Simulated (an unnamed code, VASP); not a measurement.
## W (W wire along [100], 2 atoms a period): VASP beside the unnamed code

One calculation is typed for both programs; each brings its own data sets. How far apart do they land? Of the first pair: The cell is taken from a series of runs on this material, whose earlier steps may have relaxed, scaled, displaced or heated it; both programs get it as it stands.

Program: the unnamed code. Level of theory: plane waves, with VASP 6.6.1 beside it; PBE. Results are calculated unless marked as measured.

## 1. The starting structure

The cell holds 16 atoms: 16 W. Its edges and angles: a = 8.385 Å, b = 8.385 Å, c = 26.805 Å, α = 90.0°, β = 90.0°, γ = 90.0°. Vacuum lies along a and b. The structure's axis is c.

## 2. The unnamed code: single point, PBE, pair 1

The unnamed code runs on its default PAW (the set named soft_2) files.

A single point takes one fixed geometry, so differences don't come from the geometry; what else differs is listed under the comparison.

input.yaml reads:

```yaml
crystal:
  lattice:
    - [8.385, 0.0, 0.0]
    - [0.0, 8.385, 0.0]
    - [0.0, 0.0, 26.8049862879]
  atoms:
    - { symbol: W, position: [0.426063455, 0.426063455, 2.0e-10] }
    - { symbol: W, position: [0.573936545, 0.573936545, 0.0555555557] }
    - { symbol: W, position: [0.426063455, 0.426063455, 0.1111111112] }
    - { symbol: W, position: [0.573936545, 0.573936545, 0.1666666667] }
    - { symbol: W, position: [0.426063455, 0.426063455, 0.2222222222] }
    - { symbol: W, position: [0.573936545, 0.573936545, 0.2777777777] }
    - { symbol: W, position: [0.4203656524, 0.4203656524, 0.3208550145] }
    - { symbol: W, position: [0.5380988106, 0.5380988106, 0.5286316021] }
    - { symbol: W, position: [0.3819945688, 0.3819945688, 0.5729971055] }
    - { symbol: W, position: [0.5864431534, 0.5864431534, 0.6127560038] }
    - { symbol: W, position: [0.426063455, 0.426063455, 0.6666666667] }
    - { symbol: W, position: [0.573936545, 0.573936545, 0.7222222222] }
    - { symbol: W, position: [0.426063455, 0.426063455, 0.7777777777] }
    - { symbol: W, position: [0.573936545, 0.573936545, 0.8333333332] }
    - { symbol: W, position: [0.426063455, 0.426063455, 0.8888888892] }
    - { symbol: W, position: [0.573936545, 0.573936545, 0.9444444442] }
kpoints:
  mp_grid: { grid: [1, 1, 3] }
scf:
  occupations: { method: fermi_dirac, width: 0.05 }
hamiltonian:
  xc: pbe
output:
  transmission:
    e_range: [-1.26, 1.26]
    de: 0.035
    kmesh: [1, 1]
    reduced_basis: true
    leads: [[14, 0]]
  dos: { projected: true, e_range: [-4, 3] }
  write_potential: true
  write_density: true
  volumetric_format: npy
  elf: true
basis:
  ecutwfc: "350 eV"
```

On the command line:

```
dft run input.yaml --threads 4 --pin off --max-ram 16384MiB --backend cpu --events-out ev --progress --plain --runs-dir out
```

Numbers of over 12 decimals in the logs are rounded to 6 here.

What it wrote:

```text
Warning: basis.ecutwfc = 350 eV is below the records' recommended 420 eV, and the density's cutoff is lower with it unless basis.ecutrho_ratio is high enough to keep the records' density cutoff: compare with a run at a higher cutoff
Engine: dft, aarch64-unknown-linux-gnu
Pseudopotentials: kind: paw
Pseudopotential: W, paw, valence charge 14, recommended cutoff 420 eV (normal), W.paw
Functional definition: PBE
  parameter kappa = 0.804
  parameter beta = 0.066725
  exchange = pbe_x(kappa = kappa, mu = beta*pi^2/3)
  correlation = pbe_c(beta = beta)
Crystal: 16 atoms, lattice volume = 1884.611 Å³
Basis set: ecut = 350 eV, 27997 PW (Γ)
Bands: 135, of which v1, the nominal top of the filled ones, is band 112 counted from 1 (111 counted from 0)
Symmetry: 2 space group operations
Space group: Cm (ITA 8), of the structure as read, at distance tolerance 1.2e-4 Å
k-points: 2 of 3 (time reversal used)
Non-local potential: W, projectors of the file, l = 0: 3, l = 1: 2, l = 2: 2, l = 3: 1
PAW form: soft (Blöchl's): semilocal exchange-correlation on the pseudo side does not see the compensation charge
PAW one-centre angular grid: W, 590 points (default); XC on 64 Gauss nodes
Initial density: superposition of atomic densities (neutral atoms: chi_scale 0, normalization atom), corrected by the library's trained network
Initial wavefunctions: pseudopotential atomic-orbital guess
Functional: x = pbe(κ = 0.804, μ = 0.219515), c = pbe(β = 0.066725)
SCF iter   1: F=—  HF=-166093.110187 eV  |F-HF|=—  |Δ(HF+E_count)|=         —  Δρ=8.58e-3  dr2=1.93e0  ethr=1.77e-3  ⟨swp⟩=9.0  Hψ=1247  notcnv=0
preconditioner: auto → LDOS  [insulator: Δε(μ)=0.168 eV  Ē_g=3.238 eV  σ=0.050 eV  W_gap=0.69  n_scr=228 (ndim 8)  ℏωp=8.4 eV  f_vac=0.628  D(μ)=11.61/eV (n_scr^D=36)  ε∞_Penn≈7.7  β→1.0]
SCF iter   2: F=—  HF=-166093.544237 eV  |F-HF|=—  |Δ(HF+E_count)|=   4.34e-1  Δρ=1.11e-2  dr2=8.58e0  ethr=8.64e-4  ⟨swp⟩=3.0  Hψ=536  notcnv=0  recentre
SCF iter   3: F=—  HF=-166092.949093 eV  |F-HF|=—  |Δ(HF+E_count)|=   5.95e-1  Δρ=4.96e-3  dr2=1.28e0  ethr=8.64e-4  ⟨swp⟩=3.0  Hψ=452  notcnv=0
SCF iter   4: F=—  HF=-166092.859968 eV  |F-HF|=—  |Δ(HF+E_count)|=   8.91e-2  Δρ=1.32e-3  dr2=9.15e-2  ethr=5.69e-4  ⟨swp⟩=2.0  Hψ=441  notcnv=0
SCF iter   5: F=—  HF=-166092.857647 eV  |F-HF|=—  |Δ(HF+E_count)|=   2.32e-3  Δρ=7.64e-4  dr2=3.25e-2  ethr=4.09e-5  ⟨swp⟩=2.0  Hψ=358  notcnv=0
SCF iter   6: F=—  HF=-166092.856784 eV  |F-HF|=—  |Δ(HF+E_count)|=   8.63e-4  Δρ=3.23e-4  dr2=4.83e-3  ethr=1.45e-5  ⟨swp⟩=2.0  Hψ=358  notcnv=0
SCF iter   7: F=—  HF=-166092.857413 eV  |F-HF|=—  |Δ(HF+E_count)|=   6.29e-4  Δρ=2.20e-4  dr2=2.39e-3  ethr=2.15e-6  ⟨swp⟩=2.0  Hψ=362  notcnv=0
SCF iter   8: F=—  HF=-166092.857506 eV  |F-HF|=—  |Δ(HF+E_count)|=   9.28e-5  Δρ=8.85e-5  dr2=1.21e-4  ethr=1.07e-6  ⟨swp⟩=2.0  Hψ=334  notcnv=0
SCF iter   9: F=—  HF=-166092.857626 eV  |F-HF|=—  |Δ(HF+E_count)|=   1.19e-4  Δρ=4.33e-5  dr2=5.98e-5  ethr=5.40e-8  ⟨swp⟩=2.0  Hψ=371  notcnv=0
SCF iter  10: F=—  HF=-166092.855998 eV  |F-HF|=—  |Δ(HF+E_count)|=   1.63e-3  Δρ=2.16e-5  dr2=1.46e-5  ethr=2.67e-8  ⟨swp⟩=2.0  Hψ=369  notcnv=0
SCF iter  11: F=—  HF=-166092.856003 eV  |F-HF|=—  |Δ(HF+E_count)|=   5.00e-6  Δρ=1.05e-5  dr2=4.39e-6  ethr=6.54e-9  ⟨swp⟩=2.0  Hψ=372  notcnv=0
SCF iter  12: F=—  HF=-166092.856004 eV  |F-HF|=—  |Δ(HF+E_count)|=   1.08e-6  Δρ=4.48e-6  dr2=4.82e-7  ethr=1.96e-9  ⟨swp⟩=2.0  Hψ=356  notcnv=0
SCF iter  13: F=—  HF=-166092.856005 eV  |F-HF|=—  |Δ(HF+E_count)|=   3.70e-7  Δρ=2.66e-6  dr2=2.88e-7  ethr=2.15e-10  ⟨swp⟩=2.0  Hψ=368  notcnv=0
SCF iter  14: F=—  HF=-166092.856005 eV  |F-HF|=—  |Δ(HF+E_count)|=   6.62e-8  Δρ=1.95e-6  dr2=1.90e-7  ethr=1.29e-10  ⟨swp⟩=2.0  Hψ=364  notcnv=0
SCF iter  15: F=-166092.856005 eV  HF=-166092.856005 eV  |F-HF|=6.63e-8  |Δ(HF+E_count)|=   9.81e-9  Δρ=1.21e-6  dr2=8.35e-8  ethr=4.46e-11  ⟨swp⟩=1.0  Hψ=632  notcnv=0
SCF 1 converged in 15 iterations: F = -166092.856005 eV  dr2 = 8.35e-8
  greatest PAW one-centre occupation: 1.000 electrons in one spin orbital (limit 2), on the W atom at site 7 (counted from 0), in its partial waves of l = 0
transmission: 31 of 186 steps passed
transmission: 62 of 186 steps passed
[...]
transmission: 186 of 186 steps passed
WARN: The output density's exchange-correlation potential varies sharply where the density is thin. Do not read a vacuum level from v_tot or v_xc, or from such a field of the output density. On a cell that repeats whose density bears no net charge and no dipole along the vacuum's axis use v_es (v_loc + v_h of the components); under efield.dipole_correction with no amplitude use v_es + v_field, which holds any externa [...]
SCF converged after 15 iterations
Free energy (F): -166092.856005 eV
Harris-Foulkes:  -166092.856005 eV  (|F-HF|=6.63e-8)
Internal energy: -166092.738050 eV  (E = F + TS)
E sigma→0 (E₀):  -166092.797027 eV
Entropy (-TS):   -0.117955 eV (-7.372 meV/atom)
Fermi energy:    -0.172776 eV
--- Per-component energies (eV) ---
  E_band       = -6275.396576
  E_kinetic    = 7141.452105
  E_local      = -57301.078175  (includes V_loc(G=0)·N_el)
  E_nonlocal   = 96.078031
  E_hartree    = 24766.538809
  E_xc         = -4203.141758
  E_vxc        = -3730.054999  (∫ρ·V_xc dr)
  E_paw        = -137017.225826  (= ΣΔE_a)
  E_vpaw       = -2014.862526  (= ΣTr[D̂ρ^β])
  E_aug_tail   = -0.003129  (compensation charges beyond the density's cutoff)
  E_ewald      = 424.641894
  E_smearing   = -0.117955  (= −TS)
  E_closure    = -0.000000  (closes the sum)
  Σ components = -166092.856005   (vs F -166092.856005, Δ=0.00e0)
--- Band table (eV) ---
  k-point 0: bands = [... 108 lower, -0.5631, -0.4805, -0.3286, -0.2627, -0.0954, 0.0161, 0.1047, 0.3201, ... 19 higher]
  k-point 1: bands = [... 108 lower, -0.5696, -0.4773, -0.3619, -0.2504, -0.0930, 0.0225, 0.1014, 0.3193, ... 19 higher]
--- Transmission ---
  basis      : 509 plane waves across, 31 finite elements along
  points     : 1, standing for a mesh of 1 x 1
  filling    : by the input's occupations and mesh, since the crystals that have channels conduct as metals do. If one of these is a semiconductor, that mesh has misplaced its level
  energies   : 73 from -1.260000 to 1.260000 eV about the Fermi level, 0.035000 eV apart; the leads are filled to 0.000000 eV, and channels, transmission and decay are at 0.000000 eV
  crystal 0  : W2, at the sites [14, 0], period 2.9783 Å, over 17.87 Å; its Hamiltonian steps by up to 32.0 meV: too much for a lead, lay more layers or, if its atoms are ordered, name the step of that order
    offset         : up to 0.0000 Å between an atom of the period and one for which it stands
    filled         : 14.3 meV under the level at which it is neutral
    channels       : 4.000000e0 a spin
    conductance    : 4.2324e14 S/m² at 300 K; may be off by some 0.1 % by where its bands' edges are placed, 1.7 % from the distance to neutral
  junction   : crystal 0 to crystal 0, -0.05 to 23.78 Å
    transmission   : 7.309093e-2 a spin
    error estimate : 1.289765e-5 a spin from the reduction of the transverse basis, at the most 1.271563e-3 at 0.875000 eV
    conductance    : 6.9516e12 S/m² at 300 K (6.7980e12 on every other energy)
    error estimate : 2.2 % from the energy spacing and 0.7 % from band edges of the leads and from resonances (wavevectors taken as independent; lower de), 0.2 % from the reduction of the transverse basis, 52.9 % from the steps of its leads' Hamiltonians or their offsets (lay more layers), 10.0 % from the distance to neutral
    resistance     : 1.4149e-1 Ω µm² beyond half of each lead's own
```

Run time: 68 s. Hardware: 4 threads of Arm Neoverse V1, shared host; peak memory 1.9 GiB.

In the SCF lines HF is the Harris–Foulkes energy and dr2 the Hartree energy of the density residual, in eV; the loop may stop once dr2 is under the threshold and the program's other checks hold. Hψ counts applications of the Hamiltonian.

## 3. VASP: single point, PBE, pair 1

The same cell, functional, mesh and smearing now go to VASP, with its own data sets.

Lines of VASP's logs that name or quote its potential files are left out.

INCAR reads:

```
SYSTEM = W
PREC = Accurate
ENCUT = 520
EDIFF = 1E-06
NELM = 120
ISMEAR = -1
SIGMA = 0.05
LREAL = .FALSE.
ALGO = Normal
GGA = PE
NBANDS = 64
LASPH = .TRUE.
LORBIT = 11
LWAVE = .FALSE.
LCHARG = .FALSE.
ISIF = 2
GGA_COMPAT = .FALSE.
EFERMI = MIDGAP
KPAR = 2
```

POSCAR reads:

```
W
1.0
    8.3850000000      0.0000000000      0.0000000000
    0.0000000000      8.3850000000      0.0000000000
    0.0000000000      0.0000000000     26.8049862879
W
16
Direct
    0.4260634550      0.4260634550      0.0000000002
    0.5739365450      0.5739365450      0.0555555557
    0.4260634550      0.4260634550      0.1111111112
    0.5739365450      0.5739365450      0.1666666667
    0.4260634550      0.4260634550      0.2222222222
    0.5739365450      0.5739365450      0.2777777777
    0.4203656524      0.4203656524      0.3208550145
    0.5380988106      0.5380988106      0.5286316021
    0.3819945688      0.3819945688      0.5729971055
    0.5864431534      0.5864431534      0.6127560038
    0.4260634550      0.4260634550      0.6666666667
    0.5739365450      0.5739365450      0.7222222222
    0.4260634550      0.4260634550      0.7777777777
    0.5739365450      0.5739365450      0.8333333332
    0.4260634550      0.4260634550      0.8888888892
    0.5739365450      0.5739365450      0.9444444442
```

KPOINTS reads:

```
Automatic mesh
0
Gamma
1 1 3
0 0 0
```

PAW data sets: W (PBE family, release 64).

On the command line:

```
mpirun -np 4 vasp_std
```

What it wrote:

```text
[banner, memory and clock lines left out]
running    4 mpi-ranks, on    1 nodes
 distrk:  each k-point on    2 cores,    2 groups
 distr:  one band on    1 cores,    2 groups

 POSCAR found type information on POSCAR W
 POSCAR found :  1 types and      16 ions
 LDA part: xc-table for (Slater+PW92), standard interpolation
 POSCAR, INCAR and KPOINTS ok, starting setup
 FFT: planning ... GRIDC
 FFT: planning ... GRID_SOFT
 FFT: planning ... GRID
 WAVECAR not read
 entering main loop
       N       E                     dE             d eps       ncg     rms          rms(c)
DAV:   1     0.473483025905E+03    0.47348E+03   -0.26298E+04   256   0.102E+03
DAV:   2    -0.371570729474E+01   -0.47720E+03   -0.44077E+03   424   0.146E+02
DAV:   3    -0.149704941427E+03   -0.14599E+03   -0.14046E+03   368   0.808E+01
DAV:   4    -0.162938320069E+03   -0.13233E+02   -0.12938E+02   416   0.272E+01
DAV:   5    -0.163583284119E+03   -0.64496E+00   -0.63178E+00   424   0.583E+00    0.527E+01
DAV:   6    -0.148859986269E+03    0.14723E+02   -0.41565E+01   368   0.147E+01    0.302E+01
DAV:   7    -0.159239294081E+03   -0.10379E+02   -0.12503E+02   432   0.302E+01    0.171E+01
DAV:   8    -0.147836757959E+03    0.11403E+02   -0.37668E+01   464   0.228E+01    0.912E+00
DAV:   9    -0.145905696076E+03    0.19311E+01   -0.12098E+01   456   0.132E+01    0.409E+00
DAV:  10    -0.146094519188E+03   -0.18882E+00   -0.70823E+00   496   0.808E+00    0.426E+00
DAV:  11    -0.145590309070E+03    0.50421E+00   -0.11392E+00   480   0.570E+00    0.182E+00
DAV:  12    -0.145621392838E+03   -0.31084E-01   -0.77923E-01   464   0.270E+00    0.192E+00
DAV:  13    -0.145561981483E+03    0.59411E-01   -0.26572E-01   464   0.182E+00    0.851E-01
DAV:  14    -0.145554043782E+03    0.79377E-02   -0.11444E-01   464   0.908E-01    0.522E-01
[...]
DAV:  23    -0.145560393886E+03   -0.25908E-03   -0.12296E-04   392   0.411E-02    0.164E-02
DAV:  24    -0.145560493178E+03   -0.99292E-04   -0.51698E-05   368   0.268E-02    0.975E-03
DAV:  25    -0.145560550477E+03   -0.57299E-04   -0.20780E-05   304   0.171E-02    0.709E-03
DAV:  26    -0.145560571340E+03   -0.20863E-04   -0.67931E-06   320   0.966E-03    0.540E-03
DAV:  27    -0.145560579312E+03   -0.79725E-05   -0.26533E-06   264   0.571E-03    0.321E-03
DAV:  28    -0.145560581244E+03   -0.19322E-05   -0.11312E-06   224   0.343E-03    0.309E-03
DAV:  29    -0.145560582274E+03   -0.10296E-05   -0.62031E-07   216   0.292E-03    0.172E-03
DAV:  30    -0.145560582956E+03   -0.68174E-06   -0.54974E-07   208   0.237E-03
   1 F= -.14556058E+03 E0= -.14550100E+03  d E =-.119170E+00
```

Parts of OUTCAR (step 3):

```text
ion  position               nearest neighbor table
   1  0.426  0.426  0.000-   2 2.30  16 2.30  15 2.98   3 2.98
   2  0.574  0.574  0.056-   3 2.30   1 2.30   4 2.98  16 2.98
   3  0.426  0.426  0.111-   2 2.30   4 2.30   5 2.98   1 2.98
   4  0.574  0.574  0.167-   3 2.30   5 2.30   2 2.98   6 2.98
   5  0.426  0.426  0.222-   4 2.30   6 2.30   7 2.64   3 2.98
   6  0.574  0.574  0.278-   7 2.16   5 2.30   4 2.98
   7  0.420  0.420  0.321-   6 2.16   5 2.64
   8  0.538  0.538  0.529-   9 2.20  10 2.33
   9  0.382  0.382  0.573-   8 2.20  11 2.56  10 2.65
  10  0.586  0.586  0.613-   8 2.33  11 2.39   9 2.65  12 2.94
  11  0.426  0.426  0.667-  12 2.30  10 2.39   9 2.56  13 2.98
  12  0.574  0.574  0.722-  11 2.30  13 2.30  10 2.94  14 2.98
  13  0.426  0.426  0.778-  12 2.30  14 2.30  11 2.98  15 2.98
  14  0.574  0.574  0.833-  13 2.30  15 2.30  12 2.98  16 2.98
  15  0.426  0.426  0.889-  16 2.30  14 2.30   1 2.98  13 2.98
  16  0.574  0.574  0.944-  15 2.30   1 2.30  14 2.98   2 2.98

  LATTYP: Found a simple tetragonal cell.
 ALAT       =     8.3850000000
 C/A-ratio  =     3.1967783289

 Subroutine GETGRP returns: Found  2 space group operations
 (whereof  2 operations were pure point group operations)

The static configuration has the point symmetry C_1h.

 Found      2 irreducible k-points:

   k-points           NKPTS =      2   k-points in BZ     NKDIM =      2   number of bands    NBANDS=     64

   dimension x,y,z NGX =    64 NGY =   64 NGZ =  200
   dimension x,y,z NGXF=   128 NGYF=  128 NGZF=  400

   ENCUT  =  520.0 eV  38.22 Ry    6.18 a.u.  15.59 15.59 49.84*2*pi/ulx,y,z

   NELECT =      96.0000    total number of electrons

 k-points in reciprocal lattice and weights: Automatic mesh
   0.00000000  0.00000000  0.00000000       0.333
   0.00000000  0.00000000  0.33333333       0.667

 average (electrostatic) potential at core
       1 -47.4795       2 -47.5701       3 -47.5711       4 -47.5762       5 -47.6924
       6 -47.5218       7 -47.5977       8 -47.3683       9 -47.7606      10 -47.8976
      11 -47.6076      12 -47.4493      13 -47.5165      14 -47.4980      15 -47.4745
      16 -47.5314

 E-fermi :  -2.1718

 k-point     1 :       0.0000    0.0000    0.0000
  band No.  band energies     occupation
    ...
     44      -2.6436      1.99984
     45      -2.5602      1.99915
     46      -2.4735      1.99521
     47      -2.3271      1.91424
     48      -2.2611      1.71276
     49      -2.0953      0.35569
     50      -1.9849      0.04647
     51      -1.8930      0.00754
     52      -1.6832      0.00011
     53      -1.6039      0.00002
    ...

 k-point     2 :       0.0000    0.0000    0.3333
  band No.  band energies     occupation
    ...
     44      -2.6420      1.99984
     45      -2.5670      1.99926
     46      -2.4702      1.99489
     47      -2.3607      1.95524
     48      -2.2485      1.64505
     49      -2.0927      0.34097
     50      -1.9785      0.04103
     51      -1.8964      0.00807
     52      -1.6840      0.00012
     53      -1.6047      0.00002
    ...

  Total       -7.9950672     -7.9950672    -12.5279186     -7.9054284      4.0456753      4.0456745
  in kB       -6.7969016     -6.7969016    -10.6504456     -6.7206963      3.4393778      3.4393771
  external PRESSURE =      -8.0814163 kB  Pullay stress =       0.0000000 kB

  energy-cutoff  :      520.00
  volume of cell :     1884.61
      direct lattice vectors                 reciprocal lattice vectors
     8.385000000  0.000000000  0.000000000     0.119260584  0.000000000  0.000000000
     0.000000000  8.385000000  0.000000000     0.000000000  0.119260584  0.000000000
     0.000000000  0.000000000 26.804986288     0.000000000  0.000000000  0.037306492

 POSITION                                       TOTAL-FORCE (eV/Angst)
 -----------------------------------------------------------------------------------
      3.57254      3.57254      0.00000         0.954865      0.954865      0.155486
      4.81246      4.81246      1.48917        -0.827225     -0.827225      0.012245
      3.57254      3.57254      2.97833         0.665003      0.665003      0.323927
      4.81246      4.81246      4.46750        -0.409422     -0.409422     -0.299019
      3.57254      3.57254      5.95666        -0.742136     -0.742136     -1.284408
      4.81246      4.81246      7.44583        -0.444334     -0.444334      1.934063
      3.52477      3.52477      8.60051         1.279367      1.279367     -1.282234
      4.51196      4.51196     14.16996        -0.817605     -0.817605      1.511332
      3.20302      3.20302     15.35918         1.045269      1.045269     -0.646809
      4.91733      4.91733     16.42492        -0.520897     -0.520897     -0.420156
      3.57254      3.57254     17.86999         0.521308      0.521308     -0.298989
      4.81246      4.81246     19.35916        -0.848154     -0.848154      0.451118
      3.57254      3.57254     20.84832         0.974580      0.974580     -0.343277
      4.81246      4.81246     22.33749        -0.929287     -0.929287      0.135859
      3.57254      3.57254     23.82665         1.086376      1.086376     -0.016567
      4.81246      4.81246     25.31582        -0.987708     -0.987708      0.067429
 -----------------------------------------------------------------------------------
    total drift:                                0.000383      0.000383     -0.000165

  FREE ENERGIE OF THE ION-ELECTRON SYSTEM (eV)
  ---------------------------------------------------
  free  energy   TOTEN  =      -145.5605829558 eV

  energy  without entropy=     -145.4414129796  energy(sigma->0) =     -145.50099797

 total charge
# of ion       s       p       d       tot
------------------------------------------
    1        0.755   0.305   4.318   5.378
    2        0.761   0.300   4.304   5.365
    3        0.754   0.313   4.307   5.373
    4        0.754   0.285   4.331   5.370
    5        0.755   0.374   4.317   5.446
    6        0.750   0.236   4.511   5.498
    7        0.799   0.137   4.261   5.197
    8        0.841   0.176   4.378   5.395
    9        0.785   0.218   4.308   5.311
   10        0.768   0.330   4.212   5.310
   11        0.778   0.381   4.261   5.420
   12        0.732   0.299   4.348   5.378
   13        0.757   0.310   4.307   5.374
   14        0.750   0.310   4.313   5.373
   15        0.748   0.302   4.331   5.381
   16        0.753   0.308   4.308   5.368
--------------------------------------------------
tot         12.240   4.585  69.115  85.939
```

## 4. Differences

Known differences besides the potentials themselves: the data sets hold 224 valence electrons in the unnamed code (on its default PAW (the set named soft_2) files) and 96 in VASP; the cutoff is 350 eV in the unnamed code and 520 eV in VASP; the unnamed code's log warns that its cutoff lies below the recommended one. Total energies have different zeros and are not compared.

The two programs side by side:

| quantity | unnamed code | VASP | difference |
| --- | --- | --- | --- |
| gap on the k mesh (eV) | 0.155 | 0.153 | +0.002 |

A gap on the mesh is an upper bound, since the band edges may lie between its points; neither run holds spin-orbit coupling, which can move the band edges of a compound of W.

(Continued in part 2 of 2.)

[Lines on the potential files, build, host, timing and source positions are cut from VASP's logs without a mark.]

[Logs are printed without paths, hosts, clocks, repeated set-up lines and the standing remarks that a program may print on its own settings, such as how far it seeks lower states.]

[Hosts, paths, dates, database ids (printed as entryN), source tags and the programs' standing remarks are cut or masked in the printed files.]

[VASP runs that did not converge can be left out without a line of their own.]
